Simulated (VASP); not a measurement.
Data:

```yaml
crystal:
  lattice:
    - [1.93224, -3.34674, 0.00000]
    - [1.93224, 3.34674, 0.00000]
    - [0.00000, 0.00000, 5.22952]
  atoms:
    - { symbol: Mn, position: [0.00000, 0.00000, 0.50000], spin: 2.1 }
    - { symbol: Mn, position: [0.00000, 0.00000, 0.00000], spin: 2.1 }
    - { symbol: Sb, position: [0.33333, 0.66667, 0.25000], spin: -0.1 }
    - { symbol: Sb, position: [0.66667, 0.33333, 0.75000], spin: -0.1 }
```

Method: LDA (Ceperley-Alder, Perdew-Zunger), VASP's LDA PAW potentials (set 64) (plane waves; VASP 6.6.1). Settings: 520 eV cut-off, 9×9×6 Γ-centred mesh, first-order Methfessel-Paxton smearing of 0.10 eV, potentials Mn_pv Sb.

Unless said otherwise, spin-orbit coupling is left out, though it shifts the bands of the heavy elements here.

Question: What does the run give for the cell moment, energy per atom (σ→0), pressure, band gap (on the k-mesh) with the smallest direct gap where there is one?

Answer: 
```json
{
 "band gap (on the k-mesh)": "none (metal, semimetal or under 0.01 eV)",
 "cell_moment": "4.01 μB",
 "energy per atom (σ→0)": "-7.360 eV/atom",
 "pressure": "3.67 GPa"
}
```

Question: Give the moment on each site (PAW-sphere projection).

Answer: 
```json
[
 {"site": "Mn1", "moment (μB)": "2.02"},
 {"site": "Mn2", "moment (μB)": "2.02"},
 {"site": "Sb3", "moment (μB)": "-0.07"},
 {"site": "Sb4", "moment (μB)": "-0.07"}
]
```

Only differences to runs with the same potentials and settings are physical.

The compound is MnSb in the NiAs type structure. This cell is one point of a volume scan, at 0.97 of the reference volume.
